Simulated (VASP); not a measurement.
```
CELL_PARAMETERS angstrom
     -1.63324     1.63324     1.63324
      1.63324    -1.63324     1.63324
      1.63324     1.63324    -1.63324
ATOMIC_POSITIONS crystal
  Nb 0.00000 0.00000 0.00000
```

All values below come from PBEsol GGA, VASP's PBE PAW potentials (set 64) (plane waves; VASP). Settings: 480 eV cut-off, 18×18×18 Γ-centred mesh, first-order Methfessel-Paxton smearing of 0.10 eV, potentials Nb_sv.

Each row applies one change to this cell, which was relaxed at other settings and keeps the small stress of the first row; at a fixed cut-off the stress holds a Pulay part, so it need not integrate to ΔE exactly. Stress is in GPa, positive when the cell is compressed.

| change | ΔE (meV/atom) | σxx | σyy | σzz | largest shear component, with its sign (GPa) | largest force (eV/Å) |
|---|---|---|---|---|---|---|
| none | 0.0 | 0.46 | 0.46 | 0.46 | 0.00 | 0.000 |
| biaxial strain of +0.5 % in the xy plane | 0.3 | -1.57 | -1.57 | -0.86 | 0.00 | 0.000 |
| biaxial strain of -0.5 % in the xy plane | 2.0 | 2.56 | 2.56 | 1.87 | 0.00 | 0.000 |
| biaxial strain of +1.0 % in the xy plane | 2.9 | -3.47 | -3.47 | -2.17 | 0.00 | 0.000 |
| biaxial strain of -1.0 % in the xy plane | 6.3 | 4.70 | 4.70 | 3.39 | 0.00 | 0.000 |
| biaxial strain of +1.5 % in the xy plane | 7.4 | -5.22 | -5.22 | -3.48 | 0.00 | 0.000 |
| biaxial strain of -1.5 % in the xy plane | 13.0 | 6.92 | 6.92 | 5.00 | 0.00 | 0.000 |
| biaxial strain of +2.0 % in the xy plane | 13.8 | -6.89 | -6.89 | -4.79 | 0.00 | 0.000 |
| biaxial strain of -2.0 % in the xy plane | 21.9 | 9.27 | 9.27 | 6.60 | 0.00 | 0.000 |
| biaxial strain of +2.5 % in the xy plane | 22.0 | -8.53 | -8.53 | -6.04 | 0.00 | 0.000 |
| biaxial strain of -2.5 % in the xy plane | 33.5 | 11.81 | 11.81 | 8.18 | 0.00 | 0.000 |
| biaxial strain of +3.0 % in the xy plane | 32.1 | -10.13 | -10.13 | -7.20 | 0.00 | 0.000 |
| biaxial strain of -3.0 % in the xy plane | 47.8 | 14.51 | 14.51 | 9.77 | 0.00 | 0.000 |

Failed runs are left out, and for metals the shear rows, which the mesh's noise covers.

The compound is Nb in the bcc structure.
